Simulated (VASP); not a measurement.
Here is the system:

```yaml
crystal:
  lattice:
    - [4.95378, 0.00000, 0.00000]
    - [0.00000, 4.95378, 0.00000]
    - [0.00000, 0.00000, 3.36881]
  atoms:
    - { symbol: Mn, position: [0.00000, 0.00000, 0.00000], spin: 4.5 }
    - { symbol: Mn, position: [0.50000, 0.50000, 0.50000], spin: -4.5 }
    - { symbol: F, position: [0.30280, 0.30280, 0.00000] }
    - { symbol: F, position: [0.80280, 0.19720, 0.50000] }
    - { symbol: F, position: [0.19720, 0.80280, 0.50000] }
    - { symbol: F, position: [0.69720, 0.69720, 0.00000] }
```

Computed with vdW-DF2, VASP's PBE PAW potentials (set 64) (plane waves; VASP). Settings: 520 eV cut-off, 5×5×7 Γ-centred mesh, tetrahedra with Blöchl corrections, potentials Mn_pv F.

Problem. Tabulate the total density of states (states/eV per cell) against energy (eV; zero at the valence-band maximum or, without a gap, the Fermi level).

Solution. 
(E (eV), DOS (states/eV)): (-9.93, 0.00); (-9.52, 0.00); (-9.12, 0.00); (-8.71, 0.00); (-8.30, 0.00); (-8.00, 0.00); (-7.59, 0.00); (-7.19, 0.00); (-6.78, 0.75); (-6.37, 6.49); (-5.97, 6.52); (-5.56, 9.43); (-5.15, 10.9); (-4.75, 6.88); (-4.34, 8.70); (-4.04, 13.2); (-3.63, 0.22); (-3.22, 0.00); (-2.82, 0.00); (-2.41, 0.00); (-2.01, 0.00); (-1.60, 0.00); (-1.19, 17.5); (-0.79, 0.00); (-0.38, 4.13); (-0.08, 10.5); (0.33, 0.00); (0.74, 0.00); (1.14, 0.00); (1.55, 0.00); (1.95, 0.00); (2.36, 4.11); (2.77, 3.28); (3.17, 9.39); (3.58, 8.71)The table stops where the 32 computed bands per spin run out; higher conduction states are not included, and the density near its upper end may be incomplete.
Within 2 eV below the valence-band maximum the largest weight inside VASP's projection spheres is Mn d.

The compound is MnF2 in the rutile structure. It was relaxed first, which changed the volume by +5 %.
